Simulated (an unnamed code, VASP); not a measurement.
# Ti3N2F2 (Ti3N2F2 MXene sheet) in two plane-wave programs

Aim: how closely do two programs agree when they are given the same cell, functional and k mesh? The cell is taken from a series of runs on this material, whose earlier steps may have relaxed, scaled, displaced or heated it; both programs get it as it stands.

Program: the unnamed code. Level of theory: plane waves, with VASP 6.6.1 beside it; PBE. Results are calculated unless marked as measured.

### Step 1. The starting structure

The cell holds 7 atoms: 2 F, 3 Ti and 2 N. Cell: a = 3.019 Å, b = 3.019 Å, c = 38.300 Å, α = 90.0°, β = 90.0°, γ = 120.0°. It derives from Ti3N2F2. Vacuum lies along c.

As a file:

```
F Ti N
1.0
     3.01925    0.00000    0.00000
    -1.50962    2.61474    0.00000
     0.00000    0.00000   38.30028
F Ti N
2 3 2
Cartesian
  0.0000 0.0000 6.2439
  0.0000 0.0000 13.4561
  0.0000 1.7432 7.5108
  0.0000 0.0000 9.8500
  1.5096 0.8716 12.1892
  1.5096 0.8716 8.5984
  0.0000 1.7432 11.1016
```

### Step 2. VASP: zone-centre phonons, PBE

Second derivatives magnify differences that forces hide, and they need a tight electronic threshold.

Lines of VASP's logs that name or quote its potential files are left out.

File INCAR:

```
SYSTEM = Ti3N2F2
PREC = Accurate
ENCUT = 600
EDIFF = 1E-08
NELM = 120
ISMEAR = 1
SIGMA = 0.2
LREAL = .FALSE.
ALGO = Normal
GGA = PE
NBANDS = 37
LASPH = .TRUE.
LORBIT = 11
LWAVE = .FALSE.
LCHARG = .FALSE.
ISIF = 2
IBRION = 8
GGA_COMPAT = .FALSE.
NELMDL = -8
KPAR = 2
```

File POSCAR:

```
Ti3N2F2
1.0
    3.0192466924      0.0000000000      0.0000000000
   -1.5096233462      2.6147443359      0.0000000000
    0.0000000000      0.0000000000     38.3002827643
F Ti N
2 3 2
Direct
    0.0000000000      0.0000000000      0.1630257741
    0.0000000000      0.0000000000      0.3513307418
    0.3333333333      0.6666666667      0.1961022938
    0.0000000000      0.0000000000      0.2571782580
    0.6666666667      0.3333333333      0.3182542221
    0.6666666667      0.3333333333      0.2244985318
    0.3333333333      0.6666666667      0.2898579841
```

File KPOINTS:

```
Automatic mesh
0
Gamma
6 6 1
0 0 0
```

PAW data sets: F, Ti_sv and N (PBE family, release 64).

Command:

```console
mpirun -np 2 vasp_std
```

Numbers of over 12 decimals in the logs are rounded to 6 here.

Output:

```text
[banner, memory and clock lines left out]
running    2 mpi-ranks, on    1 nodes
 distrk:  each k-point on    1 cores,    2 groups
 distr:  one band on    1 cores,    1 groups

 POSCAR found type information on POSCAR F TiN
 POSCAR found :  3 types and       7 ions
 LDA part: xc-table for (Slater+PW92), standard interpolation
 POSCAR, INCAR and KPOINTS ok, starting setup
 FFT: planning ... GRIDC
 FFT: planning ... GRID_SOFT
 FFT: planning ... GRID
 WAVECAR not read
 entering main loop
       N       E                     dE             d eps       ncg     rms          rms(c)
DAV:   1     0.832824059477E+03    0.83282E+03   -0.32979E+04   606   0.165E+03
DAV:   2     0.640543404375E+02   -0.76877E+03   -0.75202E+03   627   0.475E+02
DAV:   3    -0.620941782550E+02   -0.12615E+03   -0.12509E+03   747   0.188E+02
DAV:   4    -0.728264146188E+02   -0.10732E+02   -0.10697E+02   828   0.531E+01
DAV:   5    -0.737330963260E+02   -0.90668E+00   -0.90636E+00   783   0.114E+01
DAV:   6    -0.737648305370E+02   -0.31734E-01   -0.31732E-01   820   0.257E+00
DAV:   7    -0.737663714189E+02   -0.15409E-02   -0.15409E-02   791   0.418E-01
DAV:   8    -0.737663977850E+02   -0.26366E-04   -0.26365E-04   820   0.713E-02    0.294E+01
DAV:   9    -0.612798390940E+02    0.12487E+02   -0.12814E+02   785   0.832E+01    0.140E+01
DAV:  10    -0.635098606153E+02   -0.22300E+01   -0.57135E+01   758   0.480E+01    0.178E+01
DAV:  11    -0.595942630948E+02    0.39156E+01   -0.36159E+01   781   0.324E+01    0.649E+00
DAV:  12    -0.593543654572E+02    0.23990E+00   -0.23138E+00   759   0.949E+00    0.134E+00
DAV:  13    -0.593483086993E+02    0.60568E-02   -0.33119E-01   783   0.325E+00    0.101E+00
DAV:  14    -0.593457344440E+02    0.25743E-02   -0.36855E-02   731   0.150E+00    0.489E-01
[...]
DAV:  29    -0.593439963193E+02   -0.10719E-05   -0.14842E-08   432   0.561E-04    0.224E-04
DAV:  30    -0.593439966037E+02   -0.28443E-06   -0.20618E-09   355   0.326E-04    0.117E-04
DAV:  31    -0.593439967288E+02   -0.12506E-06   -0.10988E-09   352   0.305E-04    0.343E-05
DAV:  32    -0.593439967964E+02   -0.67611E-07   -0.66495E-10   342   0.210E-04    0.651E-05
DAV:  33    -0.593439968290E+02   -0.32610E-07    0.10281E-09   339   0.144E-04    0.448E-05
DAV:  34    -0.593439968473E+02   -0.18254E-07    0.11361E-09   324   0.103E-04    0.114E-05
DAV:  35    -0.593439968608E+02   -0.13516E-07    0.13398E-09   319   0.662E-05    0.126E-05
DAV:  36    -0.593439968640E+02   -0.32342E-08    0.14597E-09   319   0.504E-05
   1 F= -.59343997E+02 E0= -.59346775E+02  d E =0.833587E-02
 Linear response reoptimize wavefunctions to high precision
DAV:   1    -0.593439968658E+02   -0.18226E-08    0.14577E-09   319   0.426E-05
DAV:   2    -0.593439968659E+02   -0.10186E-09    0.15012E-09   319   0.134E-05
DAV:   3    -0.593439968658E+02    0.11642E-09    0.14852E-09   319   0.706E-06
 Linear response DOF=           8
 Linear response progress:
  Degree of freedom:   1/  8
       N       E                     dE             d eps       ncg     rms          rms(c)
RMM:   1    -0.534752453738E+00   -0.53475E+00    0.48664E-01  2995   0.278E+00
RMM:   2    -0.519745700638E+00    0.15007E-01   -0.20397E-02  2609   0.619E-01    0.108E-01
RMM:   3    -0.521754272821E+00   -0.20086E-02   -0.31345E-03  3181   0.181E-01    0.624E-02
RMM:   4    -0.523085075926E+00   -0.13308E-02   -0.10807E-03  3321   0.865E-02    0.260E-02
RMM:   5    -0.523651155136E+00   -0.56608E-03   -0.24382E-04  3265   0.460E-02    0.120E-02
RMM:   6    -0.523647698175E+00    0.34570E-05   -0.73481E-05  3176   0.261E-02    0.118E-02
RMM:   7    -0.523635104592E+00    0.12594E-04   -0.26324E-05  3294   0.158E-02    0.101E-02
[...]
RMM:   9    -0.691241239261E+00   -0.32354E-04   -0.18192E-04  2369   0.235E-02    0.131E-03
RMM:  10    -0.691285843851E+00   -0.44605E-04   -0.11301E-04  2395   0.164E-02    0.566E-04
RMM:  11    -0.691318434333E+00   -0.32590E-04   -0.77044E-05  2353   0.119E-02    0.336E-04
RMM:  12    -0.691311131562E+00    0.73028E-05   -0.56416E-05  2408   0.911E-03    0.182E-04
RMM:  13    -0.691313922171E+00   -0.27906E-05   -0.50759E-05  2394   0.741E-03    0.245E-04
RMM:  14    -0.691310861584E+00    0.30606E-05   -0.41420E-05  2351   0.640E-03    0.445E-04
RMM:  15    -0.691314354608E+00   -0.34930E-05   -0.40603E-05  2286   0.575E-03    0.378E-04
RMM:  16    -0.691313799360E+00    0.55525E-06   -0.38019E-05  2425   0.521E-03    0.400E-04
RMM:  17    -0.691315876299E+00   -0.20769E-05   -0.28979E-05  2272   0.483E-03    0.353E-04
RMM:  18    -0.691316321533E+00   -0.44523E-06   -0.29261E-05  2336   0.451E-03    0.317E-04
RMM:  19    -0.691318908782E+00   -0.25872E-05   -0.20580E-05  2238   0.429E-03    0.204E-04
RMM:  20    -0.691319928479E+00   -0.10197E-05   -0.26170E-05  2393   0.398E-03    0.175E-04
RMM:  21    -0.691320325370E+00   -0.39689E-06   -0.19739E-05  2278   0.377E-03    0.163E-04
RMM:  22    -0.691320764367E+00   -0.43900E-06   -0.18858E-05  2294   0.358E-03    0.119E-04
RMM:  23    -0.691321654427E+00   -0.89006E-06   -0.17243E-05  2410   0.339E-03    0.105E-04
RMM:  24    -0.691321659056E+00   -0.46297E-08   -0.15904E-05  2494   0.320E-03    0.141E-04
RMM:  25    -0.691323042117E+00   -0.13831E-05   -0.16324E-05  2252   0.311E-03    0.925E-05
[...]
RMM:   3    -0.932921671386E+00   -0.26518E-01   -0.45095E-02   980   0.105E+00    0.147E+00
RMM:   4    -0.903925629630E+00    0.28996E-01   -0.20452E-02   915   0.715E-01    0.871E-02
RMM:   5    -0.903833436834E+00    0.92193E-04   -0.75169E-03  1134   0.299E-01    0.532E-02
RMM:   6    -0.904028244194E+00   -0.19481E-03   -0.21275E-03  1186   0.150E-01    0.338E-02
RMM:   7    -0.904261810963E+00   -0.23357E-03   -0.88656E-04  1191   0.888E-02    0.206E-02
RMM:   8    -0.904324104236E+00   -0.62293E-04   -0.32966E-04  1153   0.575E-02    0.141E-02
RMM:   9    -0.904452627168E+00   -0.12852E-03   -0.17337E-04  1190   0.383E-02    0.579E-03
RMM:  10    -0.904537069511E+00   -0.84442E-04   -0.79968E-05  1260   0.236E-02    0.297E-03
RMM:  11    -0.904575345427E+00   -0.38276E-04   -0.64574E-05  1264   0.155E-02    0.107E-03
RMM:  12    -0.904590083326E+00   -0.14738E-04   -0.69670E-05  1261   0.110E-02    0.461E-04
RMM:  13    -0.904591682861E+00   -0.15995E-05   -0.52766E-05  1262   0.843E-03    0.292E-04
RMM:  14    -0.904593035679E+00   -0.13528E-05   -0.47283E-05  1221   0.688E-03    0.141E-04
[...]
RMM:  20    -0.904594930668E+00   -0.27315E-06   -0.40647E-06  1218   0.328E-03    0.230E-04
RMM:  21    -0.904595373641E+00   -0.44297E-06   -0.55047E-06  1204   0.308E-03    0.203E-04
RMM:  22    -0.904595644493E+00   -0.27085E-06   -0.21076E-06  1227   0.289E-03    0.175E-04
RMM:  23    -0.904595809830E+00   -0.16534E-06   -0.31225E-06  1306   0.265E-03    0.222E-04
RMM:  24    -0.904595946256E+00   -0.13643E-06   -0.53984E-08  1293   0.248E-03    0.286E-04
RMM:  25    -0.904596059947E+00   -0.11369E-06   -0.13196E-07  1233   0.236E-03    0.305E-04
RMM:  26    -0.904596108010E+00   -0.48063E-07    0.24673E-06  1293   0.226E-03    0.323E-04
RMM:  27    -0.904596178149E+00   -0.70139E-07    0.13102E-06  1326   0.215E-03    0.342E-04
 first order change of Fermi-energy   0.46906E-02
 force on displaced ion       4 direction 3 :   0.000  -0.000 -13.388
 Linear response progress:
  Degree of freedom:   7/  8
       N       E                     dE             d eps       ncg     rms          rms(c)
RMM:   1    -0.240748035430E+00   -0.24075E+00    0.40229E-02  3353   0.207E+00
RMM:   2    -0.227674402299E+00    0.13074E-01   -0.22092E-02  3008   0.612E-01    0.187E-01
RMM:   3    -0.229637384435E+00   -0.19630E-02   -0.75423E-03  3302   0.254E-01    0.101E-01
RMM:   4    -0.231207095306E+00   -0.15697E-02   -0.20421E-03  3380   0.147E-01    0.321E-02
RMM:   5    -0.231564280332E+00   -0.35719E-03   -0.60371E-04  3660   0.677E-02    0.141E-02
RMM:   6    -0.231613460404E+00   -0.49180E-04   -0.12205E-04  3386   0.366E-02    0.141E-02
RMM:   7    -0.231647038574E+00   -0.33578E-04   -0.46446E-05  3394   0.236E-02    0.123E-02
RMM:   8    -0.231646465851E+00    0.57272E-06   -0.32002E-05  3539   0.156E-02    0.722E-03
RMM:   9    -0.231622277436E+00    0.24188E-04   -0.19265E-05  3647   0.989E-03    0.138E-03
RMM:  10    -0.231633977834E+00   -0.11700E-04   -0.18156E-05  3694   0.624E-03    0.386E-04
RMM:  11    -0.231637353080E+00   -0.33752E-05   -0.62050E-06  3759   0.395E-03    0.159E-04
RMM:  12    -0.231638404939E+00   -0.10519E-05   -0.69422E-06  3756   0.268E-03    0.153E-04
RMM:  13    -0.231638644430E+00   -0.23949E-06   -0.23008E-06  3762   0.197E-03    0.478E-05
RMM:  14    -0.231638802194E+00   -0.15776E-06   -0.21960E-06  3734   0.153E-03    0.468E-05
RMM:  15    -0.231638732526E+00    0.69667E-07   -0.14538E-06  3783   0.126E-03    0.350E-05
RMM:  16    -0.231638867596E+00   -0.13507E-06   -0.15066E-06  3750   0.110E-03    0.294E-05
RMM:  17    -0.231638842571E+00    0.25026E-07   -0.13097E-06  3779   0.995E-04    0.363E-05
RMM:  18    -0.231638793943E+00    0.48627E-07   -0.12204E-06  3702   0.932E-04    0.504E-05
RMM:  19    -0.231638819669E+00   -0.25726E-07   -0.84324E-07  3705   0.889E-04    0.486E-05
RMM:  20    -0.231638813880E+00    0.57898E-08   -0.41925E-07  3812   0.862E-04    0.527E-05
RMM:  21    -0.231638771520E+00    0.42360E-07   -0.47084E-07  3560   0.847E-04    0.570E-05
 first order change of Fermi-energy   0.14125E-03
 force on displaced ion       6 direction 1 : -13.396   0.008   0.000
 Linear response progress:
  Degree of freedom:   8/  8
       N       E                     dE             d eps       ncg     rms          rms(c)
RMM:   1    -0.274631406833E+00   -0.27463E+00    0.65791E-02  1140   0.204E+00
RMM:   2    -0.264658963341E+00    0.99724E-02   -0.19859E-02  1041   0.606E-01    0.300E-01
RMM:   3    -0.270809082305E+00   -0.61501E-02   -0.34965E-03  1011   0.346E-01    0.623E-01
RMM:   4    -0.267008773090E+00    0.38003E-02   -0.43620E-03   956   0.292E-01    0.206E-01
RMM:   5    -0.269206010607E+00   -0.21972E-02   -0.63202E-03  1062   0.345E-01    0.292E-01
RMM:   6    -0.268114956000E+00    0.10911E-02   -0.20503E-03   977   0.234E-01    0.778E-02
RMM:   7    -0.268257164781E+00   -0.14221E-03   -0.64633E-04  1056   0.931E-02    0.274E-02
RMM:   8    -0.268268760725E+00   -0.11596E-04   -0.25311E-04  1211   0.448E-02    0.129E-02
RMM:   9    -0.268268510364E+00    0.25036E-06   -0.16835E-04  1232   0.215E-02    0.117E-02
RMM:  10    -0.268273084469E+00   -0.45741E-05   -0.10211E-04  1176   0.148E-02    0.800E-03
RMM:  11    -0.268271365039E+00    0.17194E-05   -0.71892E-05  1216   0.851E-03    0.215E-03
RMM:  12    -0.268275496983E+00   -0.41319E-05   -0.42919E-05  1194   0.576E-03    0.722E-04
RMM:  13    -0.268278002759E+00   -0.25058E-05   -0.31169E-05  1272   0.358E-03    0.238E-04
RMM:  14    -0.268277749697E+00    0.25306E-06   -0.99883E-06  1225   0.221E-03    0.393E-04
[...]
RMM:  19    -0.268278413129E+00   -0.79489E-07   -0.34959E-06  1219   0.840E-04    0.148E-05
RMM:  20    -0.268278443528E+00   -0.30399E-07   -0.42424E-07  1279   0.785E-04    0.843E-06
RMM:  21    -0.268278431004E+00    0.12524E-07   -0.64679E-07  1267   0.746E-04    0.775E-06
RMM:  22    -0.268278469184E+00   -0.38180E-07   -0.17243E-06  1205   0.737E-04    0.153E-05
RMM:  23    -0.268278460026E+00    0.91585E-08   -0.28903E-07  1242   0.717E-04    0.297E-06
RMM:  24    -0.268278450827E+00    0.91984E-08   -0.15541E-06  1280   0.710E-04    0.290E-06
RMM:  25    -0.268278465042E+00   -0.14215E-07   -0.11417E-07  1222   0.700E-04    0.334E-06
RMM:  26    -0.268278452711E+00    0.12331E-07   -0.35495E-07  1272   0.700E-04    0.286E-06
 first order change of Fermi-energy   0.89233E-02
 force on displaced ion       6 direction 3 :   0.000  -0.000 -12.969
 Linear response finished
```

[end of part 1 of 3]

[Lines on the potential files, build, host, timing and source positions are cut from VASP's logs without a mark.]

[Logs are printed without paths, hosts, clocks, repeated set-up lines and the standing remarks that a program may print on its own settings, such as how far it seeks lower states.]

[Hosts, paths, dates, database ids (printed as entryN), source tags and the programs' standing remarks are cut or masked in the printed files.]

[VASP runs that did not converge can be left out without a line of their own.]
